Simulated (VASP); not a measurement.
Level of theory: PBE GGA, VASP's PBE PAW potentials (set 64) (plane waves; VASP 6.6.1).

Input for VASP

File POSCAR:
```
As atom
1
   12.0000000000     0.0000000000     0.0000000000
    0.0000000000    12.5000000000     0.0000000000
    0.0000000000     0.0000000000    13.0000000000
As
1
Direct
  0.0000000000   0.0000000000   0.0000000000
```

### KPOINTS
```
Automatic mesh
0
Gamma
1 1 1
0 0 0
```

### INCAR
```
SYSTEM = As atom
PREC = Normal
ENCUT = 520
EDIFF = 1E-6
NELM = 200
ALGO = All
LREAL = .FALSE.
LASPH = .TRUE.
ISMEAR = 0
SIGMA = 0.01
GGA = PE
LMAXMIX = 4
ISPIN = 2
MAGMOM = 3
LORBIT = 10
LWAVE = .FALSE.
LCHARG = .FALSE.
ISYM = 0
NUPDOWN = 3
```

POTCAR, in this order: As (PBE.64 set). Program: vasp_gam. Read from the step before: WAVECAR.

The resulting files:

File OSZICAR:
```
       N       E                     dE             d eps       ncg     rms           ort
SDA:   1    -0.170131238122E+01   -0.17013E+01    0.00000E+00     8   0.261E-08   0.000E+00
CGA:   2    -0.170131238175E+01   -0.52543E-09   -0.68998E-09     8   0.215E-09  -0.350E-09
   1 F= -.17013124E+01 E0= -.17013124E+01  d E =-.238725E-18  mag=     3.0000
```

**OUTCAR**
```
------------------------ aborting loop because EDIFF is reached ----------------------------------------
  FORCE on cell =-STRESS in cart. coord.  units (eV):
  Direction    XX          YY          ZZ          XY          YZ          ZX
  --------------------------------------------------------------------------------------
  Total       -0.0003233      0.0000787     -0.0001941      0.0000000      0.0000000     -0.0000000
  in kB       -0.0002657      0.0000647     -0.0001595      0.0000000      0.0000000     -0.0000000
  external PRESSURE =      -0.0001202 kB  Pullay stress =       0.0000000 kB
  volume of cell :     1950.00
      direct lattice vectors                 reciprocal lattice vectors
    12.000000000  0.000000000  0.000000000     0.083333333  0.000000000  0.000000000
     0.000000000 12.500000000  0.000000000     0.000000000  0.080000000  0.000000000
     0.000000000  0.000000000 13.000000000     0.000000000  0.000000000  0.076923077
 POSITION                                       TOTAL-FORCE (eV/Angst)
 -----------------------------------------------------------------------------------
      0.00000      0.00000      0.00000        -0.000000     -0.000000      0.000000
 -----------------------------------------------------------------------------------
    total drift:                               -0.000000     -0.000000      0.000000
  FREE ENERGIE OF THE ION-ELECTRON SYSTEM (eV)
  ---------------------------------------------------
  free  energy   TOTEN  =        -1.7013123817 eV

  energy  without entropy=       -1.7013123817  energy(sigma->0) =       -1.70131238

 total charge

# of ion       s       p       d       tot
------------------------------------------
    1        1.327   1.247   0.000   2.574

 magnetization (x)

# of ion       s       p       d       tot
------------------------------------------
    1        0.007   1.247  -0.000   1.254
```
(Selected blocks of OUTCAR.)

The three p electrons have parallel spins, as in arsenic's quartet ground state.

The cell is a free atom in a box.
